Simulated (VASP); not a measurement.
Level of theory: PBE GGA, VASP's PBE PAW potentials (set 64) (plane waves; VASP).

A VASP calculation is set up with these files.

KPOINTS:
```
Regular mesh
0
gamma
7 7 1
```

**INCAR**
```
SYSTEM = CdI2
PREC = Accurate
ENCUT = 300
EDIFF = 1E-6
NELM = 100
ALGO = Normal
LREAL = .FALSE.
LASPH = .TRUE.
ISMEAR = 0
SIGMA = 0.272
GGA = PE
LMAXMIX = 4
LWAVE = .FALSE.
LCHARG = .FALSE.
ISIF = 2
```

### POSCAR
```
CdI2
1
    4.2300780000     0.0000000000     0.0000000000
   -2.1150390000     3.6633550000     0.0000000000
    0.0000000000     0.0000000000    22.8850000000
Cd I
2 4
Direct
  0.0000000000   0.0000000000   0.4623730000
  0.0000000000   0.0000000000   0.7815160000
  0.3333330000   0.6666670000   0.2184840000
  0.6666670000   0.3333330000   0.3871230000
  0.3333330000   0.6666670000   0.5376230000
  0.6666670000   0.3333330000   0.7062660000
```

POTCAR, in this order: Cd I (PBE.64 set). Program: vasp_std.

The cell holds a wide vacuum, so values per volume refer to the whole cell. The slab is cut through a CdI2 layer: one face is bare Cd, and the I plane that belongs on it sits at the opposite face. No dipole correction is applied. Unless said otherwise, spin-orbit coupling is left out, though it shifts the bands of the heavy elements here.

Question: What does the run give for the energy per atom (σ→0), largest force, band gap (on the k-mesh)?

Answer: 
```yaml
energy per atom (σ→0): -1.381 eV/atom
band gap (on the k-mesh): none (metal, semimetal or under 0.01 eV)
largest_force: 0.00643 Ha/bohr
```

### OSZICAR
```
...
DAV:  21    -0.840893848069E+01   -0.10857E-03   -0.47777E-05   506   0.153E-02    0.753E-03
DAV:  22    -0.840894658346E+01   -0.81028E-05   -0.13940E-06   400   0.345E-03    0.486E-03
DAV:  23    -0.840897085885E+01   -0.24275E-04   -0.33859E-06   371   0.332E-03    0.500E-03
DAV:  24    -0.840899322942E+01   -0.22371E-04   -0.63126E-06   401   0.367E-03    0.179E-03
DAV:  25    -0.840899492720E+01   -0.16978E-05   -0.20011E-07   381   0.110E-03    0.105E-03
DAV:  26    -0.840899609556E+01   -0.11684E-05   -0.20034E-07   353   0.111E-03    0.178E-03
DAV:  27    -0.840899633998E+01   -0.24442E-06   -0.85728E-08   367   0.668E-04
   1 F= -.84089963E+01 E0= -.82870499E+01  d E =-.243893E+00
```

The cell is a hypothetical, unrelaxed slab with vacuum, cut from a layered CdI2 crystal. The missing gap belongs to this cut through a layer, not to CdI2 itself: with intact layers it is a semiconductor.
